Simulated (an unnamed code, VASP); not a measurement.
# Ga12Ge13O44 (amorphous 32Ga2O3-68GeO2 (mol %)) in two plane-wave programs, part 3 of 3

Wanted: the spread between two codes on one cell, functional and k mesh. The cell is taken from a series of runs on this material, whose earlier steps may have relaxed, scaled, displaced or heated it; both programs get it as it stands.

VASP 6.6.1 and the unnamed code.

So far. Step 6 (VASP: single point, PBE, pair 2): The run ends at a pressure of -1.80 GPa, with forces up to 3.0 eV/Å.

## Step 8: VASP: single point, PBE, pair 3

Level of this step: PBE; plane waves and PAW (Ga_d, Ge_d, O) (VASP).

A single point takes one fixed geometry, so differences don't come from the geometry; what else differs is listed under the comparison. The cell compared in this pair holds 935.39 Å³, against 885.31 Å³ for the pair before.

File INCAR:

```
SYSTEM = Ga12Ge13O44
PREC = Accurate
ENCUT = 600
EDIFF = 1E-06
NELM = 120
ISMEAR = 0
SIGMA = 0.01
LREAL = Auto
ALGO = Normal
GGA = PE
NBANDS = 352
LORBIT = 11
LWAVE = .FALSE.
LCHARG = .FALSE.
ISIF = 2
LASPH = .TRUE.
GGA_COMPAT = .FALSE.
EFERMI = MIDGAP
NCORE = 2
```

File POSCAR:

```
Ga12Ge13O44
1.0
    9.7798300000      0.0000000000      0.0000000000
    0.0000000000      9.7798300000      0.0000000000
    0.0000000000      0.0000000000      9.7798300000
Ga Ge O
12 13 44
Direct
    0.8699600000      0.8895100000      0.5455500000
    0.3241900000      0.6113400000      0.7479600000
    0.6587600000      0.1195400000      0.6894100000
    0.5854000000      0.4009200000      0.8040700000
    0.0350200000      0.7867900000      0.8601800000
    0.9844000000      0.5959600000      0.6107900000
    0.0813000000      0.0844000000      0.6680900000
    0.3176700000      0.2319500000      0.8076300000
    0.0067600000      0.1055800000      0.3742700000
    0.9321400000      0.3551500000      0.8069000000
    0.7858700000      0.3233700000      0.1386600000
    0.7990200000      0.2904800000      0.4957300000
    0.6146800000      0.5413700000      0.5317800000
    0.3215300000      0.5768100000      0.3326100000
    0.6326600000      0.7687000000      0.7375200000
    0.8314800000      0.6045700000      0.2964900000
    0.3341800000      0.9047000000      0.8693300000
    0.1884600000      0.3721600000      0.5549300000
    0.2631300000      0.8639500000      0.4854500000
    0.7589200000      0.9201100000      0.2154300000
    0.5049800000      0.0892500000      0.3798700000
    0.8442400000      0.5983700000      0.9663800000
    0.4227200000      0.3933000000      0.0632100000
    0.2753400000      0.1177500000      0.1393900000
    0.8928100000      0.0942100000      0.9436300000
    0.5876000000      0.3398100000      0.0997200000
    0.9499300000      0.6454600000      0.4182200000
    0.9475400000      0.7381300000      0.0235200000
    0.6635500000      0.3925700000      0.6259600000
    0.4670200000      0.5598400000      0.4373000000
    0.3953100000      0.9798200000      0.4637600000
    0.1247000000      0.2163000000      0.5040800000
    0.6995600000      0.9273400000      0.6730700000
    0.2724000000      0.0355800000      0.7625900000
    0.1699600000      0.5261000000      0.6517800000
    0.1240600000      0.0905600000      0.2175100000
    0.8571200000      0.2446600000      0.3123100000
    0.0042300000      0.9933600000      0.8523200000
    0.7512600000      0.4449900000      0.8994600000
    0.3200900000      0.9883400000      0.0265100000
    0.4134000000      0.4588400000      0.8960500000
    0.6119600000      0.9975300000      0.2735600000
    0.4939200000      0.8471800000      0.8268200000
    0.7359100000      0.7071300000      0.8679900000
    0.8045800000      0.1778300000      0.8103300000
    0.2094700000      0.4583100000      0.4005400000
    0.3052300000      0.7691400000      0.6248900000
    0.1067200000      0.2581800000      0.7759700000
    0.7137800000      0.6907500000      0.5728600000
    0.5224100000      0.2063000000      0.8093700000
    0.3677600000      0.5135900000      0.1748700000
    0.7291100000      0.4885200000      0.3904400000
    0.5291900000      0.6029300000      0.7041200000
    0.2296800000      0.7596200000      0.8763000000
    0.1098500000      0.9480400000      0.5118000000
    0.8724400000      0.9468400000      0.3511800000
    0.8042200000      0.0095800000      0.0686100000
    0.8905800000      0.1052900000      0.5691900000
    0.3074400000      0.2571200000      0.0261800000
    0.9321000000      0.4019800000      0.6012800000
    0.9692000000      0.7792400000      0.6769100000
    0.2697800000      0.7440500000      0.3543400000
    0.8461300000      0.5175300000      0.1389600000
    0.3932400000      0.1670400000      0.2653800000
    0.9288000000      0.2521200000      0.0153800000
    0.7393300000      0.7447000000      0.2388100000
    0.9711600000      0.5533000000      0.8406600000
    0.3405900000      0.3305900000      0.6381000000
    0.6173100000      0.1620200000      0.4957200000
```

File KPOINTS:

```
Automatic mesh
0
Gamma
1 1 1
0 0 0
```

Potentials, in the order of the species: Ga_d, Ge_d and O (PBE family, release 64).

Started as:

```bash
$ mpirun -np 8 vasp_gam
```

Numbers of over 12 decimals in the logs are rounded to 6 here.

Output:

```text
[... set-up lines as in an earlier step ...]
 entering main loop
       N       E                     dE             d eps       ncg     rms          rms(c)
DAV:   1     0.198950556805E+05    0.19895E+05   -0.22510E+05   848   0.466E+03
DAV:   2     0.499822856177E+04   -0.14897E+05   -0.13792E+05   704   0.135E+03
DAV:   3     0.418642040115E+03   -0.45796E+04   -0.43367E+04   848   0.443E+02
DAV:   4    -0.395662281199E+03   -0.81430E+03   -0.78764E+03   824   0.197E+02
[...]
DAV:  18    -0.413803300716E+03   -0.22285E-05   -0.48330E-05  1032   0.387E-02    0.616E-03
DAV:  19    -0.413803301903E+03   -0.11876E-05   -0.22371E-05   816   0.169E-02    0.439E-03
DAV:  20    -0.413803301234E+03    0.66923E-06   -0.44138E-06   576   0.120E-02
   1 F= -.41380330E+03 E0= -.41380330E+03  d E =0.000000E+00
```

Hardware: 8 MPI ranks of Intel Xeon 6975P-C (Granite Rapids), shared host.

Parts of OUTCAR (step 8):

```text
 POSITION                                       TOTAL-FORCE (eV/Angst)
 -----------------------------------------------------------------------------------
      8.50806      8.69926      5.33539        -0.700152      0.254800      0.208831
      3.17052      5.97880      7.31492         0.077384      0.943878     -1.529537
      6.44256      1.16908      6.74231        -0.771010     -0.727707      0.637406
      5.72511      3.92093      7.86367         0.184730      0.126402      0.520951
      0.34249      7.69467      8.41241        -0.663168      0.223325      0.881834
      9.62726      5.82839      5.97342        -0.371644     -0.434474     -0.307286
      0.79510      0.82542      6.53381         0.434012      1.149801      0.253539
      3.10676      2.26843      7.89848        -0.073414     -0.375873     -1.143039
      0.06611      1.03255      3.66030         0.392357      0.497560     -0.419625
      9.11617      3.47331      7.89134         0.083163      0.465159     -0.140801
      7.68568      3.16250      1.35607        -0.412388     -0.004957     -0.073492
      7.81428      2.84085      4.84816         0.267340      0.860016     -0.634060
      6.01147      5.29451      5.20072        -0.264774      1.132832     -0.499525
      3.14451      5.64110      3.25287         0.850113     -0.378583      1.953751
[...]
-----------------------------------------------------------------------------------
    total drift:                               -0.021536      0.000415      0.002418

  FREE ENERGIE OF THE ION-ELECTRON SYSTEM (eV)
  ---------------------------------------------------
  free  energy   TOTEN  =      -413.8033012342 eV

  energy  without entropy=     -413.8033012342  energy(sigma->0) =     -413.80330123

[... 1 part as in an earlier step ...]

[... 1 further part left out ...]
```

The run ends at a pressure of -0.37 GPa, with forces up to 2.5 eV/Å.

## Step 9: unnamed code: single point, PBE, pair 3

The same cell, functional and mesh now go to the unnamed code, which takes its cutoff from its data sets.

The cell is taken from a series of runs on this material, whose earlier steps may have relaxed, scaled, displaced or heated it; both programs get it as it stands.

File input.yaml:

```yaml
crystal:
  lattice:
    - [9.77983, 0.0, 0.0]
    - [0.0, 9.77983, 0.0]
    - [0.0, 0.0, 9.77983]
  atoms:
    - { symbol: Ga, position: [0.86996, 0.88951, 0.54555] }
    - { symbol: Ga, position: [0.32419, 0.61134, 0.74796] }
    - { symbol: Ga, position: [0.65876, 0.11954, 0.68941] }
    - { symbol: Ga, position: [0.5854, 0.40092, 0.80407] }
    - { symbol: Ga, position: [0.03502, 0.78679, 0.86018] }
    - { symbol: Ga, position: [0.9844, 0.59596, 0.61079] }
    - { symbol: Ga, position: [0.0813, 0.0844, 0.66809] }
    - { symbol: Ga, position: [0.31767, 0.23195, 0.80763] }
    - { symbol: Ga, position: [0.00676, 0.10558, 0.37427] }
    - { symbol: Ga, position: [0.93214, 0.35515, 0.8069] }
    - { symbol: Ga, position: [0.78587, 0.32337, 0.13866] }
    - { symbol: Ga, position: [0.79902, 0.29048, 0.49573] }
    - { symbol: Ge, position: [0.61468, 0.54137, 0.53178] }
    - { symbol: Ge, position: [0.32153, 0.57681, 0.33261] }
    - { symbol: Ge, position: [0.63266, 0.7687, 0.73752] }
    - { symbol: Ge, position: [0.83148, 0.60457, 0.29649] }
    - { symbol: Ge, position: [0.33418, 0.9047, 0.86933] }
    - { symbol: Ge, position: [0.18846, 0.37216, 0.55493] }
    - { symbol: Ge, position: [0.26313, 0.86395, 0.48545] }
    - { symbol: Ge, position: [0.75892, 0.92011, 0.21543] }
    - { symbol: Ge, position: [0.50498, 0.08925, 0.37987] }
    - { symbol: Ge, position: [0.84424, 0.59837, 0.96638] }
    - { symbol: Ge, position: [0.42272, 0.3933, 0.06321] }
    - { symbol: Ge, position: [0.27534, 0.11775, 0.13939] }
    - { symbol: Ge, position: [0.89281, 0.09421, 0.94363] }
    - { symbol: O, position: [0.5876, 0.33981, 0.09972] }
    - { symbol: O, position: [0.94993, 0.64546, 0.41822] }
    - { symbol: O, position: [0.94754, 0.73813, 0.02352] }
    - { symbol: O, position: [0.66355, 0.39257, 0.62596] }
    - { symbol: O, position: [0.46702, 0.55984, 0.4373] }
    - { symbol: O, position: [0.39531, 0.97982, 0.46376] }
    - { symbol: O, position: [0.1247, 0.2163, 0.50408] }
    - { symbol: O, position: [0.69956, 0.92734, 0.67307] }
    - { symbol: O, position: [0.2724, 0.03558, 0.76259] }
    - { symbol: O, position: [0.16996, 0.5261, 0.65178] }
    - { symbol: O, position: [0.12406, 0.09056, 0.21751] }
    - { symbol: O, position: [0.85712, 0.24466, 0.31231] }
    - { symbol: O, position: [0.00423, 0.99336, 0.85232] }
    - { symbol: O, position: [0.75126, 0.44499, 0.89946] }
    - { symbol: O, position: [0.32009, 0.98834, 0.02651] }
    - { symbol: O, position: [0.4134, 0.45884, 0.89605] }
    - { symbol: O, position: [0.61196, 0.99753, 0.27356] }
    - { symbol: O, position: [0.49392, 0.84718, 0.82682] }
    - { symbol: O, position: [0.73591, 0.70713, 0.86799] }
    - { symbol: O, position: [0.80458, 0.17783, 0.81033] }
    - { symbol: O, position: [0.20947, 0.45831, 0.40054] }
    - { symbol: O, position: [0.30523, 0.76914, 0.62489] }
    - { symbol: O, position: [0.10672, 0.25818, 0.77597] }
    - { symbol: O, position: [0.71378, 0.69075, 0.57286] }
    - { symbol: O, position: [0.52241, 0.2063, 0.80937] }
    - { symbol: O, position: [0.36776, 0.51359, 0.17487] }
    - { symbol: O, position: [0.72911, 0.48852, 0.39044] }
    - { symbol: O, position: [0.52919, 0.60293, 0.70412] }
    - { symbol: O, position: [0.22968, 0.75962, 0.8763] }
    - { symbol: O, position: [0.10985, 0.94804, 0.5118] }
    - { symbol: O, position: [0.87244, 0.94684, 0.35118] }
    - { symbol: O, position: [0.80422, 0.00958, 0.06861] }
    - { symbol: O, position: [0.89058, 0.10529, 0.56919] }
    - { symbol: O, position: [0.30744, 0.25712, 0.02618] }
    - { symbol: O, position: [0.9321, 0.40198, 0.60128] }
    - { symbol: O, position: [0.9692, 0.77924, 0.67691] }
    - { symbol: O, position: [0.26978, 0.74405, 0.35434] }
    - { symbol: O, position: [0.84613, 0.51753, 0.13896] }
    - { symbol: O, position: [0.39324, 0.16704, 0.26538] }
    - { symbol: O, position: [0.9288, 0.25212, 0.01538] }
    - { symbol: O, position: [0.73933, 0.7447, 0.23881] }
    - { symbol: O, position: [0.97116, 0.5533, 0.84066] }
    - { symbol: O, position: [0.34059, 0.33059, 0.6381] }
    - { symbol: O, position: [0.61731, 0.16202, 0.49572] }
kpoints:
  mp_grid: { grid: [1, 1, 1] }
hamiltonian:
  xc: pbe
scf:
  occupations: { method: fixed }
output:
  forces: true
  stress: true
  populations: true
  dos:
    method: { smearing: { sigma: 0.1 } }
    de: 0.1
    projected: { site_lists: { Ga: [Ga], Ge: [Ge], O: [O] } }
  eigenvalues: true
  write_density: true
  write_potential: true
  volumetric_format: npy
```

Started as:

```bash
$ dft run input.yaml --threads 8 --pin off --max-ram 15872MiB --backend cpu --events-out ev --progress --plain --runs-dir out
```

Output:

```text
[...]
Crystal: 69 atoms, lattice volume = 935.393 Å³
Basis set: ecut = 420 eV, 18325 PW (Γ), exchange–correlation on 144×144×144 points (8 copies of the dense FFT grid, shifted against one another)
Bands: 370, of which v1, the nominal top of the filled ones, is band 301 counted from 1 (300 counted from 0)
Symmetry: 1 space group operations
[...]
k-points: 1
[...]
--- Löwdin populations: 69 sites ---
  site symbol       q [e]
     0     Ga     11.9566
     1     Ga     11.9484
     2     Ga     11.9538
     3     Ga     11.9688
     4     Ga     11.9413
     5     Ga     11.9664
     6     Ga     12.0067
     7     Ga     11.9918
[...]
65      O      6.7357
    66      O      6.6898
    67      O      6.7169
    68      O      6.6767
  spilling = 0.004218 (of n_electrons = 602.000000)
[key lines of the parts left out:]
SCF converged after 10 iterations
Free energy (F): -126190.362666 eV
Fermi energy:    5.129311 eV
P = ⅓ Tr σ = -0.1367 GPa (-1.367 kbar)
```

Elapsed: 7.6 s, on 8 threads of Arm Neoverse V2, shared host; peak memory 1.4 GiB.

## Step 10: Side by side

Both answers:

| quantity | unnamed code | VASP | difference |
| --- | --- | --- | --- |
| pressure (GPa) | -0.14 | -0.37 | +0.23 |
| gap on the k mesh (eV) | 1.088 | 1.062 | +0.026 |

Forces on 10 of the 69 atoms, those with the largest forces and the largest differences (eV/Å; atoms numbered as in POSCAR):

| atom | unnamed code x, y, z | VASP x, y, z |
| --- | --- | --- |
| Ge14 | 0.850, -0.367, 1.977 | 0.850, -0.379, 1.954 |
| Ge15 | 0.066, -1.474, -0.345 | 0.078, -1.426, -0.253 |
| O32 | -0.861, -2.163, -0.711 | -0.829, -2.090, -0.699 |
| O35 | -0.764, 1.685, 1.134 | -0.765, 1.649, 1.116 |
| O36 | -1.804, -0.323, 0.571 | -1.714, -0.309, 0.514 |
| O47 | 0.436, -0.781, 1.580 | 0.415, -0.720, 1.513 |
| O53 | -1.837, -0.695, 0.954 | -1.816, -0.703, 0.957 |
| O55 | -2.109, 1.471, 0.053 | -2.069, 1.427, 0.022 |
| O56 | 1.958, 0.442, 1.618 | 1.918, 0.429, 1.553 |
| O62 | -0.621, 0.151, -2.237 | -0.603, 0.130, -2.202 |

The forces differ by 29 meV/Å r.m.s., which is 3.4 % of the r.m.s. force of 0.855 eV/Å (both taken over all components). A gap on the mesh is an upper bound, since the band edges may lie between its points.

## Step 11: Summary of results

```
r.m.s. force difference (single point, PBE, pair 1) : 3.1 % of the r.m.s. force
r.m.s. force difference (single point, PBE, pair 2) : 3.4 % of the r.m.s. force
r.m.s. force difference (single point, PBE, pair 3) : 3.4 % of the r.m.s. force
```

The r.m.s. force difference is 3.4 % of the r.m.s. force (single point, PBE, pair 3), beyond the 3 % picked in this series as the mark of a large difference. What causes the difference of the single point, PBE, pair 1 pair stays open here. What causes the difference of the single point, PBE, pair 2 pair stays open here. What causes the difference of the single point, PBE, pair 3 pair stays open here. 1 further pair of this series is not shown here. How closely two codes agree says nothing of how well the functional describes the real material.

[Lines on the potential files, build, host, timing and source positions are cut from VASP's logs without a mark.]

[Logs are printed without paths, hosts, clocks, repeated set-up lines and the standing remarks that a program may print on its own settings, such as how far it seeks lower states.]

[Hosts, paths, dates, database ids (printed as entryN), source tags and the programs' standing remarks are cut or masked in the printed files.]

[VASP runs that did not converge can be left out without a line of their own.]
